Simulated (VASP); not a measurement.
Method: revTPSS meta-GGA, VASP's PBE PAW potentials (set 64) (plane waves; VASP).

VASP input:

INCAR:
```
ALGO = Normal
EDIFF = 1E-7
ENCUT = 520
ISIF = 2
ISMEAR = 1
LASPH = .TRUE.
LCHARG = .FALSE.
LMIXTAU = .TRUE.
LREAL = .FALSE.
LWAVE = .FALSE.
METAGGA = RTPSS
NELM = 100
PREC = Accurate
SIGMA = 0.1
SYSTEM = Na
```

File KPOINTS:
```
Automatic mesh
0
Gamma
12 12 12
0 0 0
```

### POSCAR
```
Na
1.0
 -2.0969593653   2.0969593653   2.0969593653
  2.0969593653  -2.0969593653   2.0969593653
  2.0969593653   2.0969593653  -2.0969593653
Na
1
Cart
  0.0000000000   0.0000000000   0.0000000000
```

POTCAR, in this order: Na_pv (PBE.64 set). Program: vasp_std.

What VASP printed:

### OSZICAR
```
       N       E                     dE             d eps       ncg     rms          rms(c)
DAV:   1     0.751129330093E+02    0.75113E+02   -0.12157E+04  1225   0.621E+03
DAV:   2     0.857747863083E+01   -0.66535E+02   -0.66154E+02  1946   0.747E+02
DAV:   3     0.385249364963E+01   -0.47250E+01   -0.47239E+01  2016   0.264E+02
DAV:   4     0.345916198402E+01   -0.39333E+00   -0.39333E+00  2016   0.847E+01
DAV:   5     0.341511160732E+01   -0.44050E-01   -0.44050E-01  2016   0.298E+01    0.658E-01
DAV:   6    -0.268258755350E+01   -0.60977E+01   -0.11182E+01  1015   0.469E+01    0.673E-01
DAV:   7    -0.283388957477E+01   -0.15130E+00   -0.21189E-01  1372   0.877E+00    0.390E-01
DAV:   8    -0.283859833133E+01   -0.47088E-02   -0.39081E-03  1134   0.120E+00    0.426E-01
DAV:   9    -0.279944505114E+01    0.39153E-01   -0.11121E+03  1008   0.196E+04    0.119E-01
DAV:  10    -0.283612429914E+01   -0.36679E-01   -0.44432E-01  1008   0.995E+00    0.177E-01
DAV:  11    -0.283863697941E+01   -0.25127E-02   -0.58276E-03  1078   0.806E-01    0.173E-01
DAV:  12    -0.284196765917E+01   -0.33307E-02   -0.23344E-03  1008   0.523E-01    0.170E-01
DAV:  13    -0.283851537711E+01    0.34523E-02   -0.37857E-03  1036   0.123E+00    0.761E-02
DAV:  14    -0.283897992011E+01   -0.46454E-03   -0.88206E-04  1015   0.560E-01    0.319E-02
DAV:  15    -0.283881576116E+01    0.16416E-03   -0.34972E-04  1022   0.355E-01    0.945E-03
DAV:  16    -0.283907003176E+01   -0.25427E-03   -0.13213E-04  1022   0.205E-01    0.103E-02
DAV:  17    -0.283904048762E+01    0.29544E-04   -0.16135E-05  1050   0.593E-02    0.701E-03
DAV:  18    -0.283906339910E+01   -0.22911E-04   -0.70503E-06  1008   0.397E-02    0.449E-03
DAV:  19    -0.283906196266E+01    0.14364E-05   -0.19824E-06  1036   0.230E-02    0.263E-03
DAV:  20    -0.283906577899E+01   -0.38163E-05   -0.88559E-07  1022   0.112E-02    0.200E-03
DAV:  21    -0.283906347929E+01    0.22997E-05   -0.43930E-07  1036   0.120E-02    0.104E-03
DAV:  22    -0.283906424529E+01   -0.76600E-06   -0.43855E-07  1022   0.118E-02    0.816E-05
DAV:  23    -0.283906408999E+01    0.15530E-06   -0.23912E-08  1113   0.212E-03    0.153E-04
DAV:  24    -0.283906424432E+01   -0.15434E-06   -0.33020E-08  1022   0.255E-03    0.516E-05
DAV:  25    -0.283906419874E+01    0.45584E-07   -0.92147E-09   952   0.127E-03
   1 F= -.28390642E+01 E0= -.28387985E+01  d E =-.797028E-03
```

OUTCAR:
```
------------------------ aborting loop because EDIFF is reached ----------------------------------------
  FORCE on cell =-STRESS in cart. coord.  units (eV):
  Direction    XX          YY          ZZ          XY          YZ          ZX
  --------------------------------------------------------------------------------------
  Total        0.0127423      0.0127423      0.0127423     -0.0000000     -0.0000000      0.0000000
  in kB        0.5535153      0.5535153      0.5535153     -0.0000000     -0.0000000      0.0000000
  external PRESSURE =       0.5535153 kB  Pullay stress =       0.0000000 kB
  volume of cell :       36.88
      direct lattice vectors                 reciprocal lattice vectors
    -2.096959365  2.096959365  2.096959365     0.000000000  0.238440481  0.238440481
     2.096959365 -2.096959365  2.096959365     0.238440481  0.000000000  0.238440481
     2.096959365  2.096959365 -2.096959365     0.238440481  0.238440481  0.000000000
 POSITION                                       TOTAL-FORCE (eV/Angst)
 -----------------------------------------------------------------------------------
      0.00000      0.00000      0.00000        -0.000000     -0.000000     -0.000000
 -----------------------------------------------------------------------------------
    total drift:                                0.000000      0.000000      0.000000
  FREE ENERGIE OF THE ION-ELECTRON SYSTEM (eV)
  ---------------------------------------------------
  free  energy   TOTEN  =        -2.8390641987 eV

  energy  without entropy=       -2.8382671707  energy(sigma->0) =       -2.83879852
```
(Selected blocks of OUTCAR.)

OUTCAR:
```
 val. band max:        0.3035133108   @ k =  -0.3333   0.4167   0.1667

 cond. band min:       0.4137089571   @ k =   0.3333   0.1667   0.0000


 Fermi energy:         0.3332279367

 k-point     1 :       0.0000    0.0000    0.0000
  band No.  band energies     occupation
      1     -24.7778      2.00000
      2     -24.7778      2.00000
      3     -24.7778      2.00000
      4      -2.8964      2.00000
      5      12.1030      0.00000
      6      12.1030      0.00000
      7      12.1030      0.00000

 k-point     2 :       0.0833    0.0000    0.0000
  band No.  band energies     occupation
      1     -24.7802      2.00000
      2     -24.7786      2.00000
      3     -24.7778      2.00000
      4      -2.7741      2.00000
      5      10.5907      0.00000
      6      11.3494      0.00000
      7      11.7104      0.00000

 k-point     3 :       0.1667    0.0000    0.0000
  band No.  band energies     occupation
      1     -24.7866      2.00000
      2     -24.7808      2.00000
      3     -24.7779      2.00000
      4      -2.4090      2.00000
      5       8.4216      0.00000
      6      10.3668      0.00000
      7      11.0440      0.00000

 k-point     4 :       0.2500    0.0000    0.0000
  band No.  band energies     occupation
      1     -24.7953      2.00000
      2     -24.7838      2.00000
      3     -24.7779      2.00000
      4      -1.8063      2.00000
      5       6.3865      0.00000
      6       9.5674      0.00000
      7      10.4575      0.00000

 k-point     5 :       0.3333    0.0000    0.0000
  band No.  band energies     occupation
      1     -24.8040      2.00000
      2     -24.7867      2.00000
      3     -24.7779      2.00000
      4      -0.9747      2.00000
      5       4.5300      0.00000
      6       8.9892      0.00000
      7      10.0247      0.00000

 k-point     6 :       0.4167    0.0000    0.0000
  band No.  band energies     occupation
      1     -24.8103      2.00000
...
```

The compound is Na in the bcc structure. It was relaxed first.
